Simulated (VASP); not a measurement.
Computed with PBE GGA, VASP's PBE PAW potentials (set 64) (plane waves; VASP).

VASP ran on this input.

**INCAR**
```
# general
SYSTEM=NaF(110) slab
PREC  =Normal
ENCUT =450
LREAL =F
LASPH =T

# electronic loop
EDIFF =1E-6
NELM  =100
NELMIN=4
ALGO  =Normal

# smearing
ISMEAR=0
SIGMA =0.05

# functional
GGA   =PE

# output
LWAVE =F
LCHARG=F
LORBIT=11
LVHAR =T

# other
LDIPOL=T
IDIPOL=3
DIPOL =0.5 0.5 0.5
```

POSCAR:
```
NaF(110) slab
1
    3.3195965673     0.0000000000     0.0000000000
    0.0000000000     4.6946190562     0.0000000000
    0.0000000000     0.0000000000    25.1681397100
Na F
6 6
Direct
  0.0000000000   0.0000000000   0.3383386611
  0.5000000000   0.5000000000   0.3982601238
  0.0000000000   0.0000000000   0.4673853254
  0.5000000000   0.5000000000   0.5326146746
  0.0000000000   0.0000000000   0.6017398762
  0.5000000000   0.5000000000   0.6616613389
  0.5000000000   0.0000000000   0.3991597635
  0.0000000000   0.5000000000   0.3364841450
  0.5000000000   0.0000000000   0.5328063684
  0.0000000000   0.5000000000   0.4671936316
  0.5000000000   0.0000000000   0.6635158550
  0.0000000000   0.5000000000   0.6008402365
```

KPOINTS:
```
Automatic mesh
0
Gamma
 6 4 1
0 0 0
```

POTCAR, in this order: Na_pv F (PBE.64 set). Program: vasp_std. Read from the step before: WAVECAR.

Q: What does the run give for the energy per atom (σ→0), band gap (on the k-mesh)?

A: 
| Quantity | Result |
|---|---|
| energy per atom (σ→0) | -4.187 eV/atom |
| band gap (on the k-mesh) | 4.82 eV |

File OSZICAR:
```
       N       E                     dE             d eps       ncg     rms          rms(c)
DAV:   1    -0.502499238806E+02   -0.50250E+02   -0.30070E-06  1090   0.240E-02    0.978E-04
DAV:   2    -0.502499240885E+02   -0.20790E-06   -0.23762E-06  1010   0.114E-02    0.105E-03
DAV:   3    -0.502499240813E+02    0.72287E-08   -0.10062E-07   848   0.251E-03    0.832E-04
DAV:   4    -0.502499240681E+02    0.13159E-07   -0.94331E-08   830   0.412E-03
   1 F= -.50249924E+02 E0= -.50249924E+02  d E =-.468929E-11
```

The cell is a thin slab with vacuum, built from NaF (rock salt): (110) face.
